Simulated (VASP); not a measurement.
All values below come from PBE GGA with D3 dispersion (Becke-Johnson damping), VASP's PBE PAW potentials (set 64) (plane waves; VASP 6.6.1).

Input for VASP

KPOINTS:
```
Automatic mesh
0
Gamma
12 12 1
0 0 0
```

**INCAR**
```
ALGO=Normal
EDIFF=1E-6
ENCUT=400
GGA=PE
ISMEAR=0
IVDW=12
LASPH=.TRUE.
LCHARG=.FALSE.
LMAXMIX=6
LORBIT=11
LREAL=.FALSE.
LVHAR=.TRUE.
LWAVE=.FALSE.
NELM=100
NELMIN=4
PREC=Normal
SIGMA=0.05
SYSTEM=WS2 monolayer
```

File POSCAR:
```
WS2 monolayer
37.4394040
  0.0845265428   0.0000000000   0.0000000000
 -0.0422632714   0.0732021327   0.0000000000
  0.0000000000   0.0000000000   0.4999999954
W S
1 2
direct
  0.6666670000   0.3333330000   0.5000000000
  0.3333330000   0.6666670000   0.5841218537
  0.3333330000   0.6666670000   0.4158781463
```

POTCAR, in this order: W_sv S (PBE.64 set). Program: vasp_std. Read from the step before: WAVECAR.

The resulting files:

OSZICAR:
```
       N       E                     dE             d eps       ncg     rms          rms(c)
DAV:   1    -0.236680594960E+02   -0.23668E+02   -0.10108E-03   645   0.532E-01    0.227E-03
DAV:   2    -0.236680593664E+02    0.12956E-06   -0.16518E-07   590   0.337E-03    0.113E-03
DAV:   3    -0.236680594499E+02   -0.83431E-07   -0.16708E-08   323   0.152E-03    0.418E-04
DAV:   4    -0.236680595227E+02   -0.72881E-07   -0.60337E-09   323   0.872E-04
   1 F= -.24596525E+02 E0= -.24596525E+02  d E =-.887529E-23
```

OUTCAR:
```
------------------------ aborting loop because EDIFF is reached ----------------------------------------
 Edisp (eV)   -0.92847
  FORCE on cell =-STRESS in cart. coord.  units (eV):
  Direction    XX          YY          ZZ          XY          YZ          ZX
  --------------------------------------------------------------------------------------
  Total      -0.18441    -0.18441    -0.05558     0.00000    -0.00000     0.00000
  in kB      -1.81974    -1.81974    -0.54845     0.00000    -0.00000     0.00000
  external pressure =       -1.40 kB  Pullay stress =        0.00 kB
  volume of cell :      162.36
      direct lattice vectors                 reciprocal lattice vectors
     3.164623384  0.000000000  0.000000000     0.315993368  0.182438857  0.000000000
    -1.582311692  2.740644220  0.000000000     0.000000000  0.364877715  0.000000000
     0.000000000  0.000000000 18.719701827     0.000000000  0.000000000  0.053419654
 POSITION                                       TOTAL-FORCE (eV/Angst)
 -----------------------------------------------------------------------------------
      1.58231      0.91355      9.35985         0.000000     -0.000000      0.000000
     -0.00000      1.82710     10.93459        -0.000000      0.000000     -0.006600
     -0.00000      1.82710      7.78511        -0.000000      0.000000      0.006600
 -----------------------------------------------------------------------------------
    total drift:                               -0.000145      0.000084      0.000000
  FREE ENERGIE OF THE ION-ELECTRON SYSTEM (eV)
  ---------------------------------------------------
  free  energy   TOTEN  =       -24.5965245664 eV

  energy  without entropy=      -24.5965245664  energy(sigma->0) =      -24.59652457

 total charge

# of ion       s       p       d       tot
------------------------------------------
    1        2.320   6.328   3.374  12.021
    2        1.359   2.363   0.000   3.722
    3        1.359   2.363   0.000   3.722
--------------------------------------------------
tot          5.037  11.055   3.374  19.465
```
(Selected blocks of OUTCAR.)

The cell is a sheet with vacuum, built from WS2 (2H layered).
